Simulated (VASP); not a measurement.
Calculation: PBE GGA, VASP's PBE PAW potentials (set 64) (plane waves; VASP).

VASP ran on this input.

### KPOINTS
```
Automatic
0
gamma
 7 7 7
0 0 0
```

### INCAR
```
# general
SYSTEM  = AuAl2
PREC    = Accurate
ENCUT   = 400   # plane-wave cut-off (eV)
LREAL   = F   # projection in real space or not
LASPH   = T   # aspherical one-centre terms

# electronic loop
EDIFF   = 1E-6   # SCF stop (eV)
NELM    = 100   # most electronic steps
ALGO    = Normal
LMAXMIX = 6

# smearing
ISMEAR  = 1   # Methfessel-Paxton
SIGMA   = 0.1   # width (eV)

# functional
GGA     = PE   # PBE

# ions
IBRION  = 2   # conjugate gradients
NSW     = 40
ISIF    = 2
EDIFFG  = -0.01

# output
LWAVE   = F
LCHARG  = F
```

File POSCAR:
```
AuAl2
1
    0.0000000000     3.0600000000     3.0600000000
    3.0600000000     0.0000000000     3.0600000000
    3.0600000000     3.0600000000     0.0000000000
Al Au
2 1
Direct
  0.2385620915   0.2614379085   0.2777777778
  0.7500000000   0.7500000000   0.7500000000
  0.0000000000   0.0000000000   0.0000000000
```

POTCAR, in this order: Al Au (PBE.64 set). Program: vasp_std.

The resulting files:

OUTCAR:
```
 ion  position               nearest neighbor table
   1  0.239  0.261  0.278-   3 2.55   3 2.61   3 2.69   3 2.75   2 2.94   2 3.01   2 3.06   2 3.06
                             2 3.11   2 3.18
   2  0.750  0.750  0.750-   3 2.65   3 2.65   3 2.65   3 2.65   1 2.94   1 3.01   1 3.06   1 3.06
                             1 3.11   1 3.18
   3  0.000  0.000  0.000-   1 2.55   1 2.61   2 2.65   2 2.65   2 2.65   2 2.65   1 2.69   1 2.75
  LATTYP: Found a face centered cubic cell.
 ALAT       =     6.1200000000
 Subroutine PRICEL returns:
 Original cell was already a primitive cell.
 Subroutine GETGRP returns: Found  1 space group operations
The static configuration has the point symmetry C_1 .
The dynamic configuration has the point symmetry C_1 .
 Subroutine INISYM returns: Found  1 space group operations
 Subroutine IBZKPT returns following result:
 Found    172 irreducible k-points:

 Following reciprocal coordinates:
            Coordinates               Weight
  0.000000  0.000000  0.000000      1.000000
  0.142857  0.000000  0.000000      2.000000
  0.000000  0.142857  0.000000      2.000000
  0.000000  0.000000  0.142857      2.000000
  0.142857  0.142857  0.142857      2.000000
  0.285714  0.000000  0.000000      2.000000
...
```

### OSZICAR
```
       N       E                     dE             d eps       ncg     rms          rms(c)
DAV:   1     0.474251881991E+02    0.47425E+02   -0.59491E+03  4352   0.927E+02
DAV:   2    -0.115401537783E+02   -0.58965E+02   -0.54141E+02  4772   0.175E+02
DAV:   3    -0.131365553717E+02   -0.15964E+01   -0.15719E+01  5148   0.283E+01
DAV:   4    -0.131499713890E+02   -0.13416E-01   -0.13411E-01  4812   0.308E+00
DAV:   5    -0.131501745639E+02   -0.20317E-03   -0.20316E-03  5192   0.398E-01    0.849E+00
DAV:   6    -0.120595628843E+02    0.10906E+01   -0.62665E+00  4636   0.278E+01    0.405E+00
DAV:   7    -0.119862108580E+02    0.73352E-01   -0.29677E-01  4368   0.633E+00    0.183E+00
DAV:   8    -0.119600735073E+02    0.26137E-01   -0.30533E-02  4732   0.132E+00    0.403E-01
DAV:   9    -0.119589476131E+02    0.11259E-02   -0.41260E-03  4732   0.762E-01    0.190E-01
DAV:  10    -0.119590943201E+02   -0.14671E-03   -0.28473E-04  4444   0.133E-01    0.343E-02
DAV:  11    -0.119590912633E+02    0.30568E-05   -0.10533E-05  5016   0.267E-02    0.129E-02
DAV:  12    -0.119590937296E+02   -0.24664E-05   -0.46549E-06  4440   0.150E-02    0.411E-03
DAV:  13    -0.119590938035E+02   -0.73856E-07   -0.42775E-07  2932   0.634E-03
   1 F= -.11959094E+02 E0= -.11959398E+02  d E =-.119591E+02
       N       E                     dE             d eps       ncg     rms          rms(c)
DAV:   1    -0.119811693078E+02   -0.22076E-01   -0.30051E+00  4128   0.118E+01    0.152E-01
DAV:   2    -0.119838064378E+02   -0.26371E-02   -0.29157E-02  5280   0.167E+00    0.132E-01
DAV:   3    -0.119836008814E+02    0.20556E-03   -0.53991E-04  4804   0.208E-01    0.104E-01
DAV:   4    -0.119833704151E+02    0.23047E-03   -0.15222E-03  4740   0.277E-01    0.318E-02
DAV:   5    -0.119833422449E+02    0.28170E-04   -0.80057E-05  4672   0.722E-02    0.122E-02
DAV:   6    -0.119833393020E+02    0.29429E-05   -0.19902E-05  5032   0.306E-02    0.190E-03
DAV:   7    -0.119833393984E+02   -0.96398E-07   -0.44021E-07  2492   0.549E-03
   2 F= -.11983339E+02 E0= -.11983643E+02  d E =-.242456E-01
       N       E                     dE             d eps       ncg     rms          rms(c)
DAV:   1    -0.119922984888E+02   -0.89592E-02   -0.58585E+00  4128   0.165E+01    0.208E-01
DAV:   2    -0.119974406875E+02   -0.51422E-02   -0.56652E-02  5284   0.233E+00    0.183E-01
DAV:   3    -0.119970498312E+02    0.39086E-03   -0.10386E-03  4820   0.289E-01    0.146E-01
DAV:   4    -0.119965957295E+02    0.45410E-03   -0.30864E-03  4736   0.393E-01    0.457E-02
DAV:   5    -0.119965380049E+02    0.57725E-04   -0.15963E-04  4652   0.102E-01    0.179E-02
DAV:   6    -0.119965314932E+02    0.65117E-05   -0.38699E-05  5012   0.429E-02    0.288E-03
DAV:   7    -0.119965317146E+02   -0.22137E-06   -0.12170E-06  2820   0.869E-03
   3 F= -.11996532E+02 E0= -.11996567E+02  d E =-.374379E-01
       N       E                     dE             d eps       ncg     rms          rms(c)
DAV:   1    -0.119965763842E+02   -0.44891E-04   -0.31072E-02  4144   0.120E+00    0.150E-02
DAV:   2    -0.119966036016E+02   -0.27217E-04   -0.29984E-04  5304   0.170E-01    0.134E-02
DAV:   3    -0.119966015266E+02    0.20750E-05   -0.55067E-06  4700   0.210E-02    0.107E-02
DAV:   4    -0.119965990621E+02    0.24645E-05   -0.16320E-05  4724   0.286E-02    0.323E-03
DAV:   5    -0.119965987784E+02    0.28369E-06   -0.74703E-07  2224   0.724E-03
   4 F= -.11996599E+02 E0= -.11996612E+02  d E =-.375050E-01
       N       E                     dE             d eps       ncg     rms          rms(c)
DAV:   1    -0.119984658923E+02   -0.18668E-02   -0.31437E-01  4132   0.383E+00    0.528E-02
DAV:   2    -0.119987456800E+02   -0.27979E-03   -0.31216E-03  5296   0.549E-01    0.436E-02
DAV:   3    -0.119987199872E+02    0.25693E-04   -0.63699E-05  4792   0.706E-02    0.321E-02
DAV:   4    -0.119987000844E+02    0.19903E-04   -0.12496E-04  4820   0.799E-02    0.807E-03
DAV:   5    -0.119986980685E+02    0.20159E-05   -0.69326E-06  4596   0.210E-02    0.306E-03
DAV:   6    -0.119986979334E+02    0.13509E-06   -0.13980E-06  2432   0.841E-03
   5 F= -.11998698E+02 E0= -.11998644E+02  d E =-.209915E-02
       N       E                     dE             d eps       ncg     rms          rms(c)
DAV:   1    -0.119991523018E+02   -0.45423E-03   -0.25826E-01  4132   0.347E+00    0.478E-02
DAV:   2    -0.119993810636E+02   -0.22876E-03   -0.25605E-03  5300   0.497E-01    0.397E-02
DAV:   3    -0.119993592954E+02    0.21768E-04   -0.52696E-05  4788   0.640E-02    0.291E-02
DAV:   4    -0.119993428341E+02    0.16461E-04   -0.10381E-04  4812   0.728E-02    0.729E-03
DAV:   5    -0.119993411736E+02    0.16605E-05   -0.57944E-06  4528   0.192E-02    0.276E-03
DAV:   6    -0.119993410690E+02    0.10456E-06   -0.11383E-06  2368   0.760E-03
   6 F= -.11999341E+02 E0= -.11999260E+02  d E =-.274229E-02
       N       E                     dE             d eps       ncg     rms          rms(c)
DAV:   1    -0.119993420988E+02   -0.92517E-06   -0.46015E-04  4156   0.146E-01    0.206E-03
DAV:   2    -0.119993424932E+02   -0.39448E-06   -0.44822E-06  5100   0.210E-02
   7 F= -.11999342E+02 E0= -.11999261E+02  d E =-.274371E-02
       N       E                     dE             d eps       ncg     rms          rms(c)
DAV:   1    -0.119993805950E+02   -0.38496E-04   -0.18022E-02  4128   0.904E-01    0.101E-02
DAV:   2    -0.119993960270E+02   -0.15432E-04   -0.16868E-04  5212   0.126E-01    0.960E-03
DAV:   3    -0.119993951202E+02    0.90676E-06   -0.28666E-06  4472   0.153E-02
   8 F= -.11999395E+02 E0= -.11999313E+02  d E =-.526270E-04
```

File OUTCAR:
```
------------------------ aborting loop because EDIFF is reached ----------------------------------------
  FORCE on cell =-STRESS in cart. coord.  units (eV):
  Direction    XX          YY          ZZ          XY          YZ          ZX
  --------------------------------------------------------------------------------------
  Total       -1.1320759     -1.1320637     -1.1321279     -0.0101757     -0.0037804      0.0016262
  in kB      -31.6513214    -31.6509801    -31.6527756     -0.2844987     -0.1056944      0.0454666
  external PRESSURE =     -31.6516924 kB  Pullay stress =       0.0000000 kB
  volume of cell :       57.31
      direct lattice vectors                 reciprocal lattice vectors
     0.000000000  3.060000000  3.060000000    -0.163398693  0.163398693  0.163398693
     3.060000000  0.000000000  3.060000000     0.163398693 -0.163398693  0.163398693
     3.060000000  3.060000000  0.000000000     0.163398693  0.163398693 -0.163398693
 POSITION                                       TOTAL-FORCE (eV/Angst)
 -----------------------------------------------------------------------------------
      1.57008      1.54647      1.53067         0.000927      0.001255     -0.002039
      4.62961      4.60685      4.58883         0.003835     -0.000982      0.008956
      0.04031      3.07668      3.06050        -0.004762     -0.000273     -0.006917
 -----------------------------------------------------------------------------------
    total drift:                               -0.003212     -0.000247     -0.003624
  FREE ENERGIE OF THE ION-ELECTRON SYSTEM (eV)
  ---------------------------------------------------
  free  energy   TOTEN  =       -11.9993951202 eV

  energy  without entropy=      -11.9991486108  energy(sigma->0) =      -11.99931295

 reached required accuracy - stopping structural energy minimisation
```
(Selected blocks of OUTCAR.)

**CONTCAR**
```
AuAl2
   1.00000000000000
     0.0000000000000000    3.0600000000000001    3.0600000000000001
     3.0600000000000001    0.0000000000000000    3.0600000000000001
     3.0600000000000001    3.0600000000000001    0.0000000000000000
  Al              Au
     2     1
Direct
     0.2462504952161980    0.2539672557324511    0.2591320537461450
     0.7460893802573664    0.7535282020607589    0.7594158686837073
     0.9962222160264359    0.0039424507067899    0.0092298553701451
```

The compound is AuAl2 in the fluorite structure. In the starting cell atoms are displaced from their ideal sites. This run relaxes the ions in a fixed cell. The electron count is odd and the run is not spin-polarised, which forces a metal.
